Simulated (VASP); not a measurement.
Calculation: revPBE GGA, VASP's PBE PAW potentials (set 64) (plane waves; VASP).

Input for VASP

**POSCAR**
```
TlCl
1.0
  3.9996311723   0.0000000000   0.0000000000
  0.0000000000   3.9996311723   0.0000000000
  0.0000000000   0.0000000000   3.9996311723
Tl Cl
1 1
Direct
  0.0000000000   0.0000000000   0.0000000000
  0.5000000000   0.5000000000   0.5000000000
```

### INCAR
```
# general
SYSTEM  = TlCl
PREC    = Accurate
ENCUT   = 520
LREAL   = F
LASPH   = T   # aspherical one-centre terms

# electronic loop
EDIFF   = 1E-7   # SCF stop (eV)
NELM    = 100
ALGO    = Normal   # blocked Davidson
LMAXMIX = 4   # l cut-off of mixed one-centre charges

# smearing
ISMEAR  = -5

# functional
GGA     = RE   # revPBE

# ions
ISIF    = 2   # forces and stress, cell fixed

# output
LWAVE   = F
LCHARG  = T
LORBIT  = 11   # lm-projected
NEDOS   = 601   # DOS grid
```

### KPOINTS
```
Regular mesh
0
Gamma
8 8 8
0 0 0
```

POTCAR, in this order: Tl_d Cl (PBE.64 set). Program: vasp_std.

Output

**OSZICAR**
```
       N       E                     dE             d eps       ncg     rms          rms(c)
DAV:   1     0.100559978458E+03    0.10056E+03   -0.10076E+04  1012   0.124E+03
DAV:   2    -0.147283545363E+01   -0.10203E+03   -0.99334E+02  1214   0.253E+02
DAV:   3    -0.604040469567E+01   -0.45676E+01   -0.45580E+01  1082   0.478E+01
DAV:   4    -0.607479538755E+01   -0.34391E-01   -0.34387E-01  1208   0.506E+00
DAV:   5    -0.607528138329E+01   -0.48600E-03   -0.48599E-03  1184   0.578E-01    0.294E+00
DAV:   6    -0.557157934140E+01    0.50370E+00   -0.95270E-01  1136   0.538E+00    0.207E+00
DAV:   7    -0.553151583307E+01    0.40064E-01   -0.23829E-01  1028   0.236E+00    0.132E+00
DAV:   8    -0.553442476783E+01   -0.29089E-02   -0.39903E-02  1040   0.146E+00    0.258E-01
DAV:   9    -0.553374461969E+01    0.68015E-03   -0.47217E-03  1196   0.355E-01    0.153E-01
DAV:  10    -0.553439209994E+01   -0.64748E-03   -0.14764E-03  1016   0.231E-01    0.567E-02
DAV:  11    -0.553439148086E+01    0.61907E-06   -0.40846E-05  1234   0.480E-02    0.174E-02
DAV:  12    -0.553439465460E+01   -0.31737E-05   -0.12067E-05  1106   0.252E-02    0.399E-03
DAV:  13    -0.553439516380E+01   -0.50920E-06   -0.64332E-06  1076   0.133E-02    0.293E-03
DAV:  14    -0.553439488738E+01    0.27642E-06   -0.76130E-07  1100   0.488E-03    0.225E-04
DAV:  15    -0.553439488037E+01    0.70183E-08   -0.61518E-08   774   0.171E-03
   1 F= -.55343949E+01 E0= -.55343949E+01  d E =0.000000E+00
```

**OUTCAR**
```
------------------------ aborting loop because EDIFF is reached ----------------------------------------
  FORCE on cell =-STRESS in cart. coord.  units (eV):
  Direction    XX          YY          ZZ          XY          YZ          ZX
  --------------------------------------------------------------------------------------
  Total       -0.0100099     -0.0100099     -0.0100099      0.0000000      0.0000000      0.0000000
  in kB       -0.2506583     -0.2506583     -0.2506583      0.0000000      0.0000000      0.0000000
  external PRESSURE =      -0.2506583 kB  Pullay stress =       0.0000000 kB
  volume of cell :       63.98
      direct lattice vectors                 reciprocal lattice vectors
     3.999631172  0.000000000  0.000000000     0.250023054  0.000000000  0.000000000
     0.000000000  3.999631172  0.000000000     0.000000000  0.250023054  0.000000000
     0.000000000  0.000000000  3.999631172     0.000000000  0.000000000  0.250023054
  FREE ENERGIE OF THE ION-ELECTRON SYSTEM (eV)
  ---------------------------------------------------
  free  energy   TOTEN  =        -5.5343948804 eV

  energy  without entropy=       -5.5343948804  energy(sigma->0) =       -5.53439488

 total charge

# of ion       s       p       d       tot
------------------------------------------
    1        1.325   0.092   9.673  11.090
    2        1.603   3.515   0.000   5.118
--------------------------------------------------
tot          2.928   3.606   9.673  16.207
```
(Selected blocks of OUTCAR.)

The compound is TlCl in the CsCl type structure. It was relaxed first, which changed the volume by +13 %.
